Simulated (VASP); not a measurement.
These are PBE GGA, VASP's PBE PAW potentials (set 64) (plane waves; VASP) values and carry that method's errors.

The input files of a VASP run:

POSCAR:
```
SrTe
1
    0.0000000000     3.3300000000     3.3300000000
    3.3300000000     0.0000000000     3.3300000000
    3.3300000000     3.3300000000     0.0000000000
Sr Te
1 1
Direct
  0.0000000000   0.0000000000   0.0000000000
  0.5000000000   0.5000000000   0.5000000000
```

**INCAR**
```
! general
SYSTEM  = SrTe
PREC    = Accurate
ENCUT   = 400
LREAL   = .FALSE.
LASPH   = .TRUE.

! electronic loop
EDIFF   = 1E-6
NELM    = 100
ALGO    = Normal
LMAXMIX = 4

! smearing
ISMEAR  = 0
SIGMA   = 0.3

! functional
GGA     = PE

! ions
ISIF    = 2

! output
LWAVE   = .FALSE.
LCHARG  = .FALSE.
```

KPOINTS:
```
Automatic mesh
0
G
  6 6 6
0 0 0
```

POTCAR, in this order: Sr_sv Te (PBE.64 set). Program: vasp_std.

Output of the run:

OSZICAR:
```
       N       E                     dE             d eps       ncg     rms          rms(c)
DAV:   1     0.565867578705E+02    0.56587E+02   -0.60643E+03   384   0.934E+02
DAV:   2    -0.470089358095E+01   -0.61288E+02   -0.57924E+02   472   0.181E+02
DAV:   3    -0.817852209104E+01   -0.34776E+01   -0.34544E+01   564   0.383E+01
DAV:   4    -0.834992005279E+01   -0.17140E+00   -0.17118E+00   572   0.745E+00
DAV:   5    -0.835144968228E+01   -0.15296E-02   -0.15295E-02   508   0.848E-01    0.153E+01
DAV:   6    -0.825532613925E+01    0.96124E-01   -0.18875E-01   472   0.252E+00    0.923E+00
DAV:   7    -0.825965635968E+01   -0.43302E-02   -0.21606E-01   520   0.305E+00    0.910E-01
DAV:   8    -0.825899122340E+01    0.66514E-03   -0.26635E-02   464   0.806E-01    0.283E-01
DAV:   9    -0.825925388294E+01   -0.26266E-03   -0.91882E-04   500   0.245E-01    0.881E-02
DAV:  10    -0.825944340072E+01   -0.18952E-03   -0.15496E-04   460   0.867E-02    0.208E-02
DAV:  11    -0.825946852775E+01   -0.25127E-04   -0.29327E-05   496   0.370E-02    0.261E-02
DAV:  12    -0.825946899216E+01   -0.46441E-06   -0.19432E-06   512   0.791E-03
   1 F= -.82594690E+01 E0= -.82594682E+01  d E =-.164696E-05
```

### OUTCAR
```
------------------------ aborting loop because EDIFF is reached ----------------------------------------
  FORCE on cell =-STRESS in cart. coord.  units (eV):
  Direction    XX          YY          ZZ          XY          YZ          ZX
  --------------------------------------------------------------------------------------
  Total        0.4523675      0.4523675      0.4523675     -0.0000000      0.0000000     -0.0000000
  in kB        9.8138473      9.8138473      9.8138473     -0.0000000      0.0000000     -0.0000000
  external PRESSURE =       9.8138473 kB  Pullay stress =       0.0000000 kB
  volume of cell :       73.85
      direct lattice vectors                 reciprocal lattice vectors
     0.000000000  3.330000000  3.330000000    -0.150150150  0.150150150  0.150150150
     3.330000000  0.000000000  3.330000000     0.150150150 -0.150150150  0.150150150
     3.330000000  3.330000000  0.000000000     0.150150150  0.150150150 -0.150150150
 POSITION                                       TOTAL-FORCE (eV/Angst)
 -----------------------------------------------------------------------------------
      0.00000      0.00000      0.00000         0.000000     -0.000000     -0.000000
      3.33000      3.33000      3.33000         0.000000      0.000000      0.000000
 -----------------------------------------------------------------------------------
    total drift:                                0.000000     -0.000000     -0.000000
  FREE ENERGIE OF THE ION-ELECTRON SYSTEM (eV)
  ---------------------------------------------------
  free  energy   TOTEN  =        -8.2594689922 eV

  energy  without entropy=       -8.2594673452  energy(sigma->0) =       -8.25946817
```
(Selected blocks of OUTCAR.)

File OUTCAR:
```
 val. band max:        2.8553582240   @ k =   0.0000   0.0000   0.0000

 cond. band min:       4.5483470335   @ k =   0.5000   0.5000   0.0000


 Fermi energy:         3.7018920269

 k-point     1 :       0.0000    0.0000    0.0000
  band No.  band energies     occupation
      1     -31.8258      2.00000
      2     -13.8165      2.00000
      3     -13.8165      2.00000
      4     -13.8165      2.00000
      5      -7.1250      2.00000
      6       2.8554      1.99993
      7       2.8554      1.99993
      8       2.8554      1.99993
      9       5.7073      0.00000
     10       6.1247      0.00000
     11       6.1247      0.00000
     12       6.1247      0.00000

 k-point     2 :       0.1667    0.0000    0.0000
  band No.  band energies     occupation
      1     -31.8247      2.00000
      2     -13.8493      2.00000
      3     -13.8179      2.00000
      4     -13.8179      2.00000
      5      -6.9774      2.00000
      6       1.8198      2.00000
      7       2.4895      2.00000
      8       2.4895      2.00000
      9       6.0039      0.00000
     10       6.4791      0.00000
     11       6.4791      0.00000
     12       7.0880      0.00000

 k-point     3 :       0.3333    0.0000    0.0000
  band No.  band energies     occupation
      1     -31.8225      2.00000
      2     -13.9130      2.00000
      3     -13.8208      2.00000
      4     -13.8208      2.00000
      5      -6.6588      2.00000
      6       0.5298      2.00000
      7       1.9561      2.00000
      8       1.9561      2.00000
      9       6.2677      0.00000
     10       7.3540      0.00000
     11       7.3540      0.00000
     12       8.5192      0.00000

 k-point     4 :       0.5000    0.0000    0.0000
  band No.  band energies     occupation
      1     -31.8214      2.00000
      2     -13.9440      2.00000
      3     -13.8222      2.00000
      4     -13.8222      2.00000
      5      -6.4843      2.00000
      6       0.0127      2.00000
...
```

Unless said otherwise, spin-orbit coupling is left out, though it shifts the bands of the heavy elements here.

The compound is SrTe in the rock salt structure. The cell was not relaxed at this level. The run is one of a series of settings (SIGMA = 0.3 against the base run), some of them coarse on purpose.
